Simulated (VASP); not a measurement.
# BaReSe3 (Pm-3m) in VASP: further runs

Runs on BaReSe3. Level: PBEsol. Tasks: single point.

All numbers are computed with VASP 6.6.1; they aren't measurements. Logs are shortened: lines on timing, memory, paths and dates and some standing lists are left out, and cuts for length are marked.

## (1) The cell of the first run

The structure is cubic, space group Pm-3m (No. 221). The conventional cell has a = 4.926 Å, b = 4.926 Å, c = 4.926 Å, α = 90.00°, β = 90.00°, γ = 90.00°. Within 4.6 Å of Ba (site symmetry m-3m) lie 12 Se at 3.48 Å and 8 Re at 4.27 Å. Within 3.3 Å of Re (site symmetry m-3m) lie 6 Se at 2.46 Å. Within 3.3 Å of Se (site symmetry 4/mmm) lie 2 Re at 2.46 Å.

## (2) Single point, PBEsol

The input, INCAR:

```
SYSTEM = BaReSe3
ALGO = Normal ; EDIFF = 1E-6
ENCUT = 520 ; GGA = PS
ISIF = 2 ; ISMEAR = -1
LASPH = .TRUE. ; LCHARG = .FALSE.
LREAL = .FALSE. ; LWAVE = .FALSE.
NBANDS = 26 ; NELM = 60
PREC = Accurate ; SIGMA = 0.1
```

The input, KPOINTS:

```
k-points
0
G
  4 4 4
  0 0 0
```

The input, POSCAR:

```
BaReSe3
1.0
    4.9260121734      0.0000000000      0.0000000000
    0.0000000000      4.9260121734      0.0000000000
    0.0000000000      0.0000000000      4.9260121734
Ba Re Se
1 1 3
Direct
    0.0000000000      0.0000000000      0.0000000000
    0.5000000000      0.5000000000      0.5000000000
    0.5000000000      0.5000000000      0.0000000000
    0.0000000000      0.5000000000      0.5000000000
    0.5000000000      0.0000000000      0.5000000000
```

Potentials or basis: VASP PAW PBE potentials, release 64 (Ba_sv, Re, Se).

Started as:

```
> cat potpaw_PBE.64/Ba_sv/POTCAR potpaw_PBE.64/Re/POTCAR potpaw_PBE.64/Se/POTCAR > POTCAR
> mpirun -np 1 vasp_std > vasp.out
```

OUTCAR:

```text
SYSTEM = BaReSe3
   EDIFF = 1E-6
   ENCUT = 520
   GGA = PS
   ISIF = 2
   ISMEAR = -1
   LASPH = .TRUE.
   LREAL = .FALSE.
   NELM = 60
   PREC = Accurate

 ion  position               nearest neighbor table
   1  0.000  0.000  0.000-   3 3.48   4 3.48   5 3.48   4 3.48   5 3.48   3 3.48   4 3.48   4 3.48
                             3 3.48   5 3.48   5 3.48   3 3.48
   2  0.500  0.500  0.500-   3 2.46   4 2.46   5 2.46   3 2.46   5 2.46   4 2.46
   3  0.500  0.500  0.000-   2 2.46   2 2.46   1 3.48   1 3.48   1 3.48   1 3.48
   4  0.000  0.500  0.500-   2 2.46   2 2.46   1 3.48   1 3.48   1 3.48   1 3.48
   5  0.500  0.000  0.500-   2 2.46   2 2.46   1 3.48   1 3.48   1 3.48   1 3.48

  LATTYP: Found a simple cubic cell.
 ALAT       =     4.9260121734

  Lattice vectors:

 A1 = (   4.9260121734,   0.0000000000,   0.0000000000)
 A2 = (   0.0000000000,   4.9260121734,   0.0000000000)
 A3 = (   0.0000000000,   0.0000000000,   4.9260121734)

Analysis of symmetry for initial positions (statically):
=====================================================================
 Subroutine PRICEL returns:
 Original cell was already a primitive cell.

 Routine SETGRP: Setting up the symmetry group for a
 simple cubic supercell.

 Subroutine GETGRP returns: Found 48 space group operations
 (whereof 48 operations were pure point group operations)
 out of a pool of 48 trial point group operations.

The static configuration has the point symmetry O_h .

Analysis of symmetry for dynamics (positions and initial velocities):
=====================================================================
 Subroutine PRICEL returns:
 Original cell was already a primitive cell.

 Routine SETGRP: Setting up the symmetry group for a
 simple cubic supercell.

 Subroutine GETGRP returns: Found 48 space group operations
 (whereof 48 operations were pure point group operations)
 out of a pool of 48 trial point group operations.

The dynamic configuration has the point symmetry O_h .

 Subroutine INISYM returns: Found 48 space group operations
 (whereof 48 operations are pure point group operations),
 and found     1 'primitive' translations

----------------------------------------------------------------------------------------

                                     Primitive cell

  volume of cell :     119.5326

  direct lattice vectors                    reciprocal lattice vectors
     4.926012173  0.000000000  0.000000000     0.203003964  0.000000000  0.000000000
     0.000000000  4.926012173  0.000000000     0.000000000  0.203003964  0.000000000
     0.000000000  0.000000000  4.926012173     0.000000000  0.000000000  0.203003964

  length of vectors
     4.926012173  4.926012173  4.926012173     0.203003964  0.203003964  0.203003964

  position of ions in fractional coordinates (direct lattice)
     0.000000000  0.000000000  0.000000000
     0.500000000  0.500000000  0.500000000
     0.500000000  0.500000000  0.000000000
     0.000000000  0.500000000  0.500000000
     0.500000000  0.000000000  0.500000000

  ion indices of the primitive-cell ions
   primitive index   ion index
                 1           1
                 2           2
                 3           3
                 4           4
                 5           5

----------------------------------------------------------------------------------------

 KPOINTS: k-points

Automatic generation of k-mesh.
 Grid dimensions read from file:
 generate k-points for:    4    4    4

 Generating k-lattice:

  Cartesian coordinates                     Fractional coordinates (reciprocal lattice)
     0.050750991  0.000000000  0.000000000     0.250000000  0.000000000  0.000000000
     0.000000000  0.050750991  0.000000000     0.000000000  0.250000000  0.000000000
     0.000000000  0.000000000  0.050750991     0.000000000  0.000000000  0.250000000

  Length of vectors
     0.050750991  0.050750991  0.050750991

  Shift w.r.t. Gamma in fractional coordinates (k-lattice)
     0.000000000  0.000000000  0.000000000

 Subroutine IBZKPT returns following result:
 ===========================================

 Found     10 irreducible k-points:

 Following reciprocal coordinates:
            Coordinates               Weight
  0.000000  0.000000  0.000000      1.000000
  0.250000  0.000000  0.000000      6.000000
  0.500000  0.000000  0.000000      3.000000
  0.250000  0.250000  0.000000     12.000000
  0.500000  0.250000  0.000000     12.000000
  0.500000  0.500000  0.000000      3.000000
  0.250000  0.250000  0.250000      8.000000
  0.500000  0.250000  0.250000     12.000000
  0.500000  0.500000  0.250000      6.000000
  0.500000  0.500000  0.500000      1.000000
   k-points           NKPTS =     10   k-points in BZ     NKDIM =     10   number of bands    NBANDS=     26
   number of dos      NEDOS =    301   number of ions     NIONS =      5
   total plane-waves  NPLWV =  64000
   dimension x,y,z NGX =    40 NGY =   40 NGZ =   40
   dimension x,y,z NGXF=    80 NGYF=   80 NGZF=   80
   ions per type =               1   1   3
   NGX,Y,Z   is equivalent  to a cutoff of  13.50, 13.50, 13.50 a.u.
   NGXF,Y,Z  is equivalent  to a cutoff of  27.00, 27.00, 27.00 a.u.
 SYSTEM =  BaReSe3
   PREC   = accura    normal or accurate (medium, high low for compatibility)
   ISTART =      0    job   : 0-new  1-cont  2-samecut
   ICHARG =      2    charge: 1-file 2-atom 10-const
   ISPIN  =      1    spin polarized calculation?
   LNONCOLLINEAR =      F non collinear calculations
   LSORBIT =      F    spin-orbit coupling
   LASPH  =      T    aspherical Exc in radial PAW
   ENCUT  =  520.0 eV  38.22 Ry    6.18 a.u.   9.16  9.16  9.16*2*pi/ulx,y,z
   NELM   =     60;   NELMIN=  2; NELMDL= -5     # of ELM steps
   EDIFF  = 0.1E-05   stopping-criterion for ELM
   LREAL  =      F    real-space projection
[... 7 lines left out ...]
   TEBEG  =    0.0;   TEEND  =   0.0 temperature during run
   PSTRESS=    0.0 pullay stress
   NELECT =      35.0000    total number of electrons
   NUPDOWN=      -1.0000    fix difference up-down
   EMIN   =  10.00;   EMAX   =-10.00  energy-range for DOS
   EFERMI =   0.00;   METHOD = LEGACY
   ISMEAR =    -1;   SIGMA  =   0.10  broadening in eV -4-tet -1-fermi 0-gaus
   EFERMI_NEDOS =   21; number of points for ismear=-14 and -15
   IALGO  =     38    algorithm
   IMIX   =      4    mixing-type and parameters
     AMIX     =   0.40;   BMIX     =  1.00
     AMIX_MAG =   1.60;   BMIX_MAG =  1.00
  volume/ion in A,a.u.               =      23.91       161.33
  Fermi-wavevector in a.u.,A,eV,Ry     =   1.087098  2.054317 16.079121  1.181782
  Thomas-Fermi vector in A             =   2.223250
   LORBIT       =      0    0 simple, 1 ext, 2 COOP (PROOUT), +10 PAW based schemes
   GGA     = PS    functional components
   LHFCALC =     F    Hartree Fock is set to
   AEXX    =    0.0000 exact exchange contribution
   IVDW    =     0    specifies the selected vdW correction
   LEPSILON=     F    determine dielectric tensor
   LRPA    =     F    only Hartree local field effects (RPA)
 non-spin polarized calculation
  energy-cutoff  :      520.00
  volume of cell :      119.53
 maximum number of plane-waves:      3238
 NGX is ok and might be reduce to    40
   NGX = 19   NGY = 19   NGZ = 19

 number of electron      35.0000004 magnetization

 Free energy of the ion-electron system (eV)
  ---------------------------------------------------
  ext. energy  EPLUGINS =         0.00000000
  ---------------------------------------------------
  free energy    TOTEN  =       -29.66825539 eV

  energy without entropy =      -29.48456319  energy(sigma->0) =      -29.57640929

 E-fermi :   4.4850     XC(G=0): -10.2614

 val. band max:        4.4238275612   @ k =   0.2500   0.2500   0.0000
 cond. band min:       4.5128651965   @ k =   0.2500   0.0000   0.0000
 fundamental gap:      0.0890376353
 Fermi energy:         4.4850042497

 k-point     1 :       0.0000    0.0000    0.0000
  band No.  band energies     occupation
      1     -23.2018      2.00000
      2     -10.0128      2.00000
      3      -8.4219      2.00000
      4      -8.4219      2.00000
      5      -8.4219      2.00000
      6      -8.4147      2.00000
[... 18 lines left out ...]
     25       7.9746      0.00000
     26       7.9816      0.00000

 k-point     2 :       0.2500    0.0000    0.0000
  band No.  band energies     occupation
      1     -23.1987      2.00000
      2      -9.9937      2.00000
      3      -8.6687      2.00000
      4      -8.4067      2.00000
      5      -8.4067      2.00000
      6      -8.3954      2.00000
[... 18 lines left out ...]
     25       7.9505      0.00000
     26       8.8878      0.00000

 k-point     3 :       0.5000    0.0000    0.0000
  band No.  band energies     occupation
      1     -23.1956      2.00000
      2     -10.0265      2.00000
      3      -8.5063      2.00000
      4      -8.3915      2.00000
      5      -8.3915      2.00000
      6      -8.3758      2.00000
[... 18 lines left out ...]
     25       9.5555      0.00000
     26      10.3002      0.00000

 k-point     4 :       0.2500    0.2500    0.0000
  band No.  band energies     occupation
      1     -23.1958      2.00000
      2      -9.8515      2.00000
      3      -8.9525      2.00000
      4      -8.4116      2.00000
      5      -8.3914      2.00000
      6      -8.0949      2.00000
[... 18 lines left out ...]
     25       8.6520      0.00000
     26       8.9476      0.00000

 k-point     5 :       0.5000    0.2500    0.0000
  band No.  band energies     occupation
      1     -23.1929      2.00000
      2      -9.7563      2.00000
      3      -8.9617      2.00000
      4      -8.5012      2.00000
      5      -8.3759      2.00000
      6      -7.9102      2.00000
[... 18 lines left out ...]
     25       9.1814      0.00000
     26      10.4598      0.00000

 k-point     6 :       0.5000    0.5000    0.0000
  band No.  band energies     occupation
      1     -23.1901      2.00000
      2      -9.1682      2.00000
      3      -9.1682      2.00000
      4      -9.0441      2.00000
      5      -8.3602      2.00000
      6      -7.6736      2.00000
[... 18 lines left out ...]
     25      10.5706      0.00000
     26      10.7021      0.00000

 k-point     7 :       0.2500    0.2500    0.2500
  band No.  band energies     occupation
      1     -23.1930      2.00000
      2      -9.6732      2.00000
      3      -8.8069      2.00000
      4      -8.8069      2.00000
      5      -8.0526      2.00000
      6      -8.0526      2.00000
[... 18 lines left out ...]
     25       9.8812      0.00000
     26       9.9196      0.00000

 k-point     8 :       0.5000    0.2500    0.2500
  band No.  band energies     occupation
      1     -23.1902      2.00000
      2      -9.4969      2.00000
      3      -8.9493      2.00000
      4      -8.4707      2.00000
      5      -8.4072      2.00000
      6      -8.0022      2.00000
[... 18 lines left out ...]
     25       9.1756      0.00000
     26       9.2861      0.00000

 k-point     9 :       0.5000    0.5000    0.2500
  band No.  band energies     occupation
      1     -23.1876      2.00000
      2      -8.9824      2.00000
      3      -8.9824      2.00000
      4      -8.7660      2.00000
      5      -8.4570      2.00000
      6      -7.9287      2.00000
[... 18 lines left out ...]
     25       9.3777      0.00000
     26       9.5624      0.00000

 k-point    10 :       0.5000    0.5000    0.5000
  band No.  band energies     occupation
      1     -23.1851      2.00000
      2      -8.5492      2.00000
      3      -8.5492      2.00000
      4      -8.5492      2.00000
      5      -8.4297      2.00000
      6      -8.4297      2.00000
[... 18 lines left out ...]
     25       9.1120      0.00000
     26      11.4701      0.00000

------------------------ aborting loop because EDIFF is reached ----------------------------------------

  FORCE on cell =-STRESS in cart. coord.  units (eV):
  Direction    XX          YY          ZZ          XY          YZ          ZX
  --------------------------------------------------------------------------------------
  -------------------------------------------------------------------------------------
  Total        1.7692480      1.7692480      1.7692480     -0.0000000      0.0000000     -0.0000000
  in kB       23.7144388     23.7144388     23.7144388     -0.0000000      0.0000000     -0.0000000
  external PRESSURE =      23.7144388 kB  Pullay stress =       0.0000000 kB

 VOLUME and BASIS-vectors are now :
 -----------------------------------------------------------------------------
  energy-cutoff  :      520.00
  volume of cell :      119.53
      direct lattice vectors                 reciprocal lattice vectors
     4.926012173  0.000000000  0.000000000     0.203003964  0.000000000  0.000000000
     0.000000000  4.926012173  0.000000000     0.000000000  0.203003964  0.000000000
     0.000000000  0.000000000  4.926012173     0.000000000  0.000000000  0.203003964

 POSITION                                       TOTAL-FORCE (eV/Angst)
 -----------------------------------------------------------------------------------
      0.00000      0.00000      0.00000         0.000000      0.000000      0.000000
      2.46301      2.46301      2.46301         0.000000      0.000000      0.000000
      2.46301      2.46301      0.00000         0.000000      0.000000      0.000000
      0.00000      2.46301      2.46301         0.000000      0.000000      0.000000
      2.46301      0.00000      2.46301         0.000000      0.000000      0.000000
 -----------------------------------------------------------------------------------
    total drift:                                0.000000     -0.000000     -0.000000

  FREE ENERGIE OF THE ION-ELECTRON SYSTEM (eV)
  ---------------------------------------------------
  free  energy   TOTEN  =       -29.6682553892 eV

  energy  without entropy=      -29.4845631899  energy(sigma->0) =      -29.57640929
```

Run time: 81 s. Hardware: 1 thread of AMD EPYC 7R13, shared host; peak memory 0.22 GiB.

Results:

```yaml
Free_energy: -29.6683 eV
Pressure: 2.4 GPa
```

Levels at points of the mesh, in eV from the Fermi level:
| k point | band 14 | band 15 | band 16 | band 17 | band 18 | band 19 | band 20 | band 21 |
| --- | --- | --- | --- | --- | --- | --- | --- | --- |
| (0.00, 0.00, 0.00) | -1.75 | -1.75 | -1.75 | -0.58 | -0.58 | -0.58 | -0.24 | -0.24 |
| (0.50, 0.00, 0.00) | -2.81 | -2.10 | -1.26 | -1.26 | -0.09 | 0.79 | 0.79 | 1.15 |
| (0.50, 0.50, 0.00) | -2.35 | -2.35 | -0.27 | 0.30 | 0.39 | 0.50 | 0.50 | 4.06 |
| (0.50, 0.50, 0.50) | -0.07 | -0.07 | -0.07 | 0.79 | 0.79 | 0.79 | 3.21 | 3.25 |

Caveat: the PAW data sets were made with another functional, which shifts forces and pressure a little; spin-orbit coupling is left out, which moves the levels of the heavy elements.

## (3) Single point, PBEsol

This run uses another cell than the first one, of 24.88 Å³/atom, 1.041 times its volume.

INCAR is that of step 2.

KPOINTS is that of step 2.

POSCAR, as its differences from that of step 2:

```diff
@@ -2,5 +2,5 @@
 1.0
-    4.9260121734      0.0000000000      0.0000000000
-    0.0000000000      4.9260121734      0.0000000000
-    0.0000000000      0.0000000000      4.9260121734
+    4.9921410330      0.0000000000      0.0000000000
+    0.0000000000      4.9921410330      0.0000000000
+    0.0000000000      0.0000000000      4.9921410330
 Ba Re Se
```

Potentials or basis: VASP PAW PBE potentials, release 64 (Ba_sv, Re, Se).

Started as:

```
> cat potpaw_PBE.64/Ba_sv/POTCAR potpaw_PBE.64/Re/POTCAR potpaw_PBE.64/Se/POTCAR > POTCAR
> mpirun -np 1 vasp_std > vasp.out
```

It took 84 s on 1 thread of AMD EPYC 7R13, shared host; peak memory 0.23 GiB.

The run converged. Its results:

| Item | Value |
| --- | --- |
| Free energy | -29.6866 eV |
| Pressure | -1.1 GPa |

Levels at points of the mesh, in eV from the Fermi level:
| k point | band 15 | band 16 | band 17 | band 18 | band 19 | band 20 |
| --- | --- | --- | --- | --- | --- | --- |
| (0.00, 0.00, 0.00) | -1.66 | -1.66 | -0.60 | -0.60 | -0.60 | -0.24 |
| (0.50, 0.00, 0.00) | -1.96 | -1.23 | -1.23 | -0.13 | 0.74 | 0.74 |
| (0.50, 0.50, 0.00) | -2.27 | -0.26 | 0.30 | 0.31 | 0.48 | 0.48 |
| (0.50, 0.50, 0.50) | -0.08 | -0.08 | 0.75 | 0.75 | 0.75 | 3.18 |

Caveat: the PAW data sets were made with another functional, which shifts forces and pressure a little; spin-orbit coupling is left out, which moves the levels of the heavy elements.
